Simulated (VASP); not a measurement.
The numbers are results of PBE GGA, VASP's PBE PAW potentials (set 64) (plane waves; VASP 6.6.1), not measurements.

VASP input:

### INCAR
```
SYSTEM = SiSe2
PREC = Accurate
ENCUT = 300
EDIFF = 1E-6
NELM = 100
ALGO = Normal
LREAL = .FALSE.
LASPH = .TRUE.
ISMEAR = 0
SIGMA = 0.01
GGA = PE
LMAXMIX = 4
LWAVE = .FALSE.
LCHARG = .FALSE.
ISIF = 2
```

KPOINTS:
```
Automatic mesh
0
Gamma
3 3 3
0 0 0
```

**POSCAR**
```
SiSe2
1
   -3.3046240000     4.6761140000     2.9056580000
    3.3046240000    -4.6761140000     2.9056580000
    3.3046240000     4.6761140000    -2.9056580000
Si Se
2 4
Direct
  0.7500000000   0.7500000000   0.0000000000
  0.2500000000   0.2500000000   0.0000000000
  0.3736400000   0.6892700000   0.0629100000
  0.6263600000   0.3107300000   0.9370900000
  0.1263600000   0.1892700000   0.3156300000
  0.8736400000   0.8107300000   0.6843700000
```

POTCAR, in this order: Si Se (PBE.64 set). Program: vasp_std.

The run wrote:

File OSZICAR:
```
       N       E                     dE             d eps       ncg     rms          rms(c)
DAV:   1     0.129146830813E+03    0.12915E+03   -0.91555E+03   320   0.840E+02
DAV:   2    -0.180615057531E+02   -0.14721E+03   -0.14258E+03   460   0.173E+02
DAV:   3    -0.277101657715E+02   -0.96487E+01   -0.95972E+01   384   0.529E+01
DAV:   4    -0.278923835297E+02   -0.18222E+00   -0.18151E+00   432   0.790E+00
DAV:   5    -0.278961668713E+02   -0.37833E-02   -0.37804E-02   376   0.109E+00    0.105E+01
DAV:   6    -0.274764610166E+02    0.41971E+00   -0.52608E-01   384   0.344E+00    0.605E+00
DAV:   7    -0.273734731864E+02    0.10299E+00   -0.57886E-01   368   0.364E+00    0.943E-01
DAV:   8    -0.273746744444E+02   -0.12013E-02   -0.51460E-02   368   0.124E+00    0.328E-01
DAV:   9    -0.273750205635E+02   -0.34612E-03   -0.11834E-03   412   0.205E-01    0.158E-01
DAV:  10    -0.273751449429E+02   -0.12438E-03   -0.18293E-04   384   0.819E-02    0.443E-02
DAV:  11    -0.273751864954E+02   -0.41552E-04   -0.58108E-05   368   0.483E-02    0.270E-02
DAV:  12    -0.273751875895E+02   -0.10942E-05   -0.38436E-06   368   0.112E-02    0.115E-02
DAV:  13    -0.273751878598E+02   -0.27021E-06   -0.21872E-06   276   0.921E-03
   1 F= -.27375188E+02 E0= -.27375188E+02  d E =-.249980E-41
```

### OUTCAR
```
------------------------ aborting loop because EDIFF is reached ----------------------------------------
  FORCE on cell =-STRESS in cart. coord.  units (eV):
  Direction    XX          YY          ZZ          XY          YZ          ZX
  --------------------------------------------------------------------------------------
  Total        4.1448989      3.9998472      5.5034505      0.0000000      0.0000000      0.0000000
  in kB       36.9754011     35.6814388     49.0946328      0.0000000      0.0000000      0.0000000
  external PRESSURE =      40.5838242 kB  Pullay stress =       0.0000000 kB
  volume of cell :      179.60
      direct lattice vectors                 reciprocal lattice vectors
    -3.304624000  4.676114000  2.905658000     0.000000000  0.106926392  0.172078063
     3.304624000 -4.676114000  2.905658000     0.151303144  0.000000000  0.172078063
     3.304624000  4.676114000 -2.905658000     0.151303144  0.106926392  0.000000000
  FREE ENERGIE OF THE ION-ELECTRON SYSTEM (eV)
  ---------------------------------------------------
  free  energy   TOTEN  =       -27.3751878598 eV

  energy  without entropy=      -27.3751878598  energy(sigma->0) =      -27.37518786
```
(Selected blocks of OUTCAR.)

The structure comes from a computed database's SiSe2 entry; how it stands against other phases isn't given here. The cell was not relaxed at this level, and its volume differs by -5.9 % from the start's. The k-mesh is coarse (spacing up to 0.48 per Å, 2π included), so the numbers may not be converged in it.
